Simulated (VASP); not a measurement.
TlCl (CsCl type) relaxed at rising pressure, in one space group throughout; other phases were not tried. The pressures are those reached. Computed with PBEsol GGA, VASP's PBE PAW potentials (set 64) (plane waves; VASP).

```
P (GPa)  V (Å³/atom)    k-mesh
-------  -----------  --------
-0.04         26.742     7×7×7
5.13          23.619     7×7×7
10.05         21.905     8×8×8
19.86         19.754     8×8×8
30.01         18.311  11×11×11
```

A change of mesh leaves a small step in the series.

Question: Fit an equation of state and predict the volume at 45.00 GPa.

Answer: Least squares on the third-order Birch-Murnaghan form, P = (3B0/2)(y⁷ − y⁵)[1 + (3/4)(B′ − 4)(y² − 1)] with y = (V0/V)^(1/3), gives V0 = 26.693 Å³/atom, B0 = 31 GPa and B′ = 4.9, and so 16.865 Å³/atom. The run gave 16.788 Å³/atom, -0.5 % from the fit.

Pressures at which the relaxation failed are left out.

The compound is TlCl in the CsCl type structure.
